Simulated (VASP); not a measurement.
# LuBi (Fm-3m) in VASP: single point with LDA

Aim: the single point of LuBi with LDA.

Everything below comes from runs of VASP 6.6.1. Logs are shortened: lines on timing, memory, paths and dates and some standing lists are left out, and cuts for length are marked.

### Step 1. The cell of the first run

Symmetry: Fm-3m, No. 225, cubic system. The conventional cell has a = 6.062 Å, b = 6.062 Å, c = 6.062 Å, α = 90.00°, β = 90.00°, γ = 90.00°. Within 4.0 Å of Lu (site symmetry m-3m) lie 6 Bi at 3.03 Å. Within 4.0 Å of Bi (site symmetry m-3m) lie 6 Lu at 3.03 Å.

### Step 2. Single point, LDA

Contents of INCAR:

```
SYSTEM = LuBi
ALGO = Normal ; EDIFF = 1E-6
ENCUT = 600 ; GGA = CA
GGA_COMPAT = .FALSE. ; ISIF = 2
ISMEAR = 1 ; LASPH = .TRUE.
LCHARG = .FALSE. ; LREAL = .FALSE.
LWAVE = .FALSE. ; NBANDS = 27
NELM = 120 ; PREC = Accurate
SIGMA = 0.05
```

Contents of KPOINTS:

```
k-points
0
G
  11 11 11
  0 0 0
```

Contents of POSCAR:

```
LuBi
1.0
    0.0000000000      3.0310198855      3.0310198855
    3.0310198855      0.0000000000      3.0310198855
    3.0310198855      3.0310198855      0.0000000000
Lu Bi
1 1
Direct
    0.0000000000      0.0000000000      0.0000000000
    0.5000000000      0.5000000000      0.5000000000
```

Potentials or basis: VASP PAW PBE potentials, release 64 (Lu, Bi_d).

Command:

```sh
cat potpaw_PBE.64/Lu/POTCAR potpaw_PBE.64/Bi_d/POTCAR > POTCAR
mpirun -np 1 vasp_std > vasp.out
```

OUTCAR:

```text
SYSTEM = LuBi
   EDIFF = 1E-6
   ENCUT = 600
   GGA = CA
   ISIF = 2
   ISMEAR = 1
   LASPH = .TRUE.
   LREAL = .FALSE.
   NELM = 120
   PREC = Accurate

 ion  position               nearest neighbor table
   1  0.000  0.000  0.000-   2 3.03   2 3.03   2 3.03   2 3.03   2 3.03   2 3.03
   2  0.500  0.500  0.500-   1 3.03   1 3.03   1 3.03   1 3.03   1 3.03   1 3.03

  LATTYP: Found a face centered cubic cell.
 ALAT       =     6.0620397710

  Lattice vectors:

 A1 = (   0.0000000000,   3.0310198855,   3.0310198855)
 A2 = (   3.0310198855,   0.0000000000,   3.0310198855)
 A3 = (   3.0310198855,   3.0310198855,   0.0000000000)

Analysis of symmetry for initial positions (statically):
=====================================================================
 Subroutine PRICEL returns:
 Original cell was already a primitive cell.

 Routine SETGRP: Setting up the symmetry group for a
 face centered cubic supercell.

 Subroutine GETGRP returns: Found 48 space group operations
 (whereof 48 operations were pure point group operations)
 out of a pool of 48 trial point group operations.

The static configuration has the point symmetry O_h .

Analysis of symmetry for dynamics (positions and initial velocities):
=====================================================================
 Subroutine PRICEL returns:
 Original cell was already a primitive cell.

 Routine SETGRP: Setting up the symmetry group for a
 face centered cubic supercell.

 Subroutine GETGRP returns: Found 48 space group operations
 (whereof 48 operations were pure point group operations)
 out of a pool of 48 trial point group operations.

The dynamic configuration has the point symmetry O_h .

 Subroutine INISYM returns: Found 48 space group operations
 (whereof 48 operations are pure point group operations),
 and found     1 'primitive' translations

----------------------------------------------------------------------------------------

                                     Primitive cell

  volume of cell :      55.6925

  direct lattice vectors                    reciprocal lattice vectors
     0.000000000  3.031019886  3.031019886    -0.164960976  0.164960976  0.164960976
     3.031019886  0.000000000  3.031019886     0.164960976 -0.164960976  0.164960976
     3.031019886  3.031019886  0.000000000     0.164960976  0.164960976 -0.164960976

  length of vectors
     4.286509430  4.286509430  4.286509430     0.285720793  0.285720793  0.285720793

  position of ions in fractional coordinates (direct lattice)
     0.000000000  0.000000000  0.000000000
     0.500000000  0.500000000  0.500000000

  ion indices of the primitive-cell ions
   primitive index   ion index
                 1           1
                 2           2

----------------------------------------------------------------------------------------

 KPOINTS: k-points

Automatic generation of k-mesh.
 Grid dimensions read from file:
 generate k-points for:   11   11   11

 Generating k-lattice:

  Cartesian coordinates                     Fractional coordinates (reciprocal lattice)
    -0.014996452  0.014996452  0.014996452     0.090909091  0.000000000  0.000000000
     0.014996452 -0.014996452  0.014996452     0.000000000  0.090909091  0.000000000
     0.014996452  0.014996452 -0.014996452     0.000000000  0.000000000  0.090909091

  Length of vectors
     0.025974618  0.025974618  0.025974618

  Shift w.r.t. Gamma in fractional coordinates (k-lattice)
     0.000000000  0.000000000  0.000000000

 Subroutine IBZKPT returns following result:
 ===========================================

 Found     56 irreducible k-points:

 Following reciprocal coordinates:
            Coordinates               Weight
  0.000000  0.000000  0.000000      1.000000
  0.090909  0.000000  0.000000      8.000000
  0.181818  0.000000  0.000000      8.000000
  0.272727  0.000000  0.000000      8.000000
  0.363636  0.000000  0.000000      8.000000
  0.454545  0.000000  0.000000      8.000000
[... 16 lines left out ...]
 -0.272727  0.181818  0.000000     24.000000
 -0.181818  0.181818  0.000000     12.000000
 [... further k-points ...]
   k-points           NKPTS =     56   k-points in BZ     NKDIM =     56   number of bands    NBANDS=     27
   number of dos      NEDOS =    301   number of ions     NIONS =      2
   total plane-waves  NPLWV =  46656
   dimension x,y,z NGX =    36 NGY =   36 NGZ =   36
   dimension x,y,z NGXF=    72 NGYF=   72 NGZF=   72
   ions per type =               1   1
   NGX,Y,Z   is equivalent  to a cutoff of  13.96, 13.96, 13.96 a.u.
   NGXF,Y,Z  is equivalent  to a cutoff of  27.92, 27.92, 27.92 a.u.
 SYSTEM =  LuBi
   PREC   = accura    normal or accurate (medium, high low for compatibility)
   ISTART =      0    job   : 0-new  1-cont  2-samecut
   ICHARG =      2    charge: 1-file 2-atom 10-const
   ISPIN  =      1    spin polarized calculation?
   LNONCOLLINEAR =      F non collinear calculations
   LSORBIT =      F    spin-orbit coupling
   LASPH  =      T    aspherical Exc in radial PAW
   ENCUT  =  600.0 eV  44.10 Ry    6.64 a.u.   8.56  8.56  8.56*2*pi/ulx,y,z
   NELM   =    120;   NELMIN=  2; NELMDL= -5     # of ELM steps
   EDIFF  = 0.1E-05   stopping-criterion for ELM
   LREAL  =      F    real-space projection
   EDIFFG = 0.1E-04   stopping-criterion for IOM
   NSW    =      0    number of steps for IOM
   IBRION =     -1    ionic relax: 0-MD 1-quasi-New 2-CG
   NFREE  =      0    steps in history (QN), initial steepest desc. (CG)
   ISIF   =      2    stress and relaxation
   ISYM   =      2    0-nonsym 1-usesym 2-fastsym
   POTIM  = 0.5000    time-step for ionic-motion
   TEBEG  =    0.0;   TEEND  =   0.0 temperature during run
   PSTRESS=    0.0 pullay stress
   NELECT =      40.0000    total number of electrons
   NUPDOWN=      -1.0000    fix difference up-down
   EMIN   =  10.00;   EMAX   =-10.00  energy-range for DOS
   EFERMI =   0.00;   METHOD = LEGACY
   ISMEAR =     1;   SIGMA  =   0.05  broadening in eV -4-tet -1-fermi 0-gaus
   EFERMI_NEDOS =   21; number of points for ismear=-14 and -15
   IALGO  =     38    algorithm
   IMIX   =      4    mixing-type and parameters
     AMIX     =   0.40;   BMIX     =  1.00
     AMIX_MAG =   1.60;   BMIX_MAG =  1.00
  volume/ion in A,a.u.               =      27.85       187.92
  Fermi-wavevector in a.u.,A,eV,Ry     =   1.466097  2.770522 29.244913  2.149440
  Thomas-Fermi vector in A             =   2.581875
   LORBIT       =      0    0 simple, 1 ext, 2 COOP (PROOUT), +10 PAW based schemes
   GGA     = CA    functional components
   LHFCALC =     F    Hartree Fock is set to
   AEXX    =    0.0000 exact exchange contribution
   IVDW    =     0    specifies the selected vdW correction
   LEPSILON=     F    determine dielectric tensor
   LRPA    =     F    only Hartree local field effects (RPA)
 non-spin polarized calculation
 Methfessel and Paxton  Order N= 1 SIGMA  =   0.05
  energy-cutoff  :      600.00
  volume of cell :       55.69
 maximum number of plane-waves:      1877
   NGX = 17   NGY = 17   NGZ = 17

 number of electron      39.9999997 magnetization

 Free energy of the ion-electron system (eV)
  ---------------------------------------------------
  ext. energy  EPLUGINS =         0.00000000
  ---------------------------------------------------
  free energy    TOTEN  =       -11.37766804 eV

  energy without entropy =      -11.37751803  energy(sigma->0) =      -11.37761804

 E-fermi :   5.4155     XC(G=0): -11.0104

 val. band max:        5.3363439220   @ k =  -0.4545   0.4545   0.0000
 cond. band min:       5.4178391547   @ k =   0.2727   0.2727   0.0000
 fundamental gap:      0.0814952327
 Fermi energy:         5.4154809021

 k-point     1 :       0.0000    0.0000    0.0000
  band No.  band energies     occupation
      1     -50.9905      2.00000
      2     -21.8488      2.00000
      3     -21.8488      2.00000
      4     -21.8488      2.00000
      5     -16.6675      2.00000
      6     -16.6675      2.00000
[... 19 lines left out ...]
     26       7.9560      0.00000
     27      11.7414      0.00000

 k-point     2 :       0.0909    0.0000    0.0000
  band No.  band energies     occupation
      1     -50.9904      2.00000
      2     -21.8548      2.00000
      3     -21.8512      2.00000
      4     -21.8512      2.00000
      5     -16.6631      2.00000
      6     -16.6631      2.00000
[... 19 lines left out ...]
     26       9.0722      0.00000
     27      12.0393      0.00000

 k-point     3 :       0.1818    0.0000    0.0000
  band No.  band energies     occupation
      1     -50.9901      2.00000
      2     -21.8707      2.00000
      3     -21.8576      2.00000
      4     -21.8576      2.00000
      5     -16.6512      2.00000
      6     -16.6512      2.00000
[... 19 lines left out ...]
     26      10.6418      0.00000
     27      12.6477      0.00000

 k-point     4 :       0.2727    0.0000    0.0000
  band No.  band energies     occupation
      1     -50.9898      2.00000
      2     -21.8914      2.00000
      3     -21.8660      2.00000
      4     -21.8660      2.00000
      5     -16.6357      2.00000
      6     -16.6357      2.00000
[... 19 lines left out ...]
     26      10.9562      0.00000
     27      13.3029      0.00000
[... 516 lines left out ...]
      4     -21.8795      2.00000
      5     -16.6366      2.00000
      6     -16.6120      2.00000
[... 19 lines left out ...]
     26      11.7054      0.00000
     27      13.8731      0.00000

 k-point    23 :      -0.2727    0.1818    0.0000
  band No.  band energies     occupation
      1     -50.9893      2.00000
      2     -21.9062      2.00000
      3     -21.8764      2.00000
      4     -21.8720      2.00000
      5     -16.6439      2.00000
      6     -16.6136      2.00000
[... 19 lines left out ...]
     26      12.6825      0.00000
     27      13.4321      0.00000

 k-point    24 :      -0.1818    0.1818    0.0000
  band No.  band energies     occupation
      1     -50.9897      2.00000
      2     -21.8949      2.00000
      3     -21.8705      2.00000
      4     -21.8640      2.00000
      5     -16.6498      2.00000
      6     -16.6229      2.00000
[... 19 lines left out ...]
     26      11.9805      0.00000
     27      13.3410      0.00000

 [... further k-points ...]

------------------------ aborting loop because EDIFF is reached ----------------------------------------

  FORCE on cell =-STRESS in cart. coord.  units (eV):
  Direction    XX          YY          ZZ          XY          YZ          ZX
  --------------------------------------------------------------------------------------
  -------------------------------------------------------------------------------------
  Total        0.1045476      0.1045476      0.1045476      0.0000000      0.0000000     -0.0000000
  in kB        3.0076582      3.0076582      3.0076582      0.0000000      0.0000000     -0.0000000
  external PRESSURE =       3.0076582 kB  Pullay stress =       0.0000000 kB

 VOLUME and BASIS-vectors are now :
 -----------------------------------------------------------------------------
  energy-cutoff  :      600.00
  volume of cell :       55.69
      direct lattice vectors                 reciprocal lattice vectors
     0.000000000  3.031019886  3.031019886    -0.164960976  0.164960976  0.164960976
     3.031019886  0.000000000  3.031019886     0.164960976 -0.164960976  0.164960976
     3.031019886  3.031019886  0.000000000     0.164960976  0.164960976 -0.164960976

 POSITION                                       TOTAL-FORCE (eV/Angst)
 -----------------------------------------------------------------------------------
      0.00000      0.00000      0.00000         0.000000     -0.000000     -0.000000
      3.03102      3.03102      3.03102        -0.000000      0.000000      0.000000
 -----------------------------------------------------------------------------------
    total drift:                                0.000000      0.000000      0.000000

  FREE ENERGIE OF THE ION-ELECTRON SYSTEM (eV)
  ---------------------------------------------------
  free  energy   TOTEN  =       -11.3776680370 eV

  energy  without entropy=      -11.3775180343  energy(sigma->0) =      -11.37761804
```

Run time: 48 s. Hardware: 1 thread of Intel Xeon 6975P-C (Granite Rapids), shared host; peak memory 0.25 GiB.

Results:

- Free energy: -11.3777 eV
- Pressure: 0.3 GPa
- Band gap on the k mesh: zero (bands 20 and 21 overlap by 1.59 eV)

Caveat: the PAW data sets were made with another functional, which shifts forces and pressure a little; spin-orbit coupling is left out, which moves the levels of the heavy elements.

The gap in the log of VASP goes by the Fermi energy; the results here count the filled bands.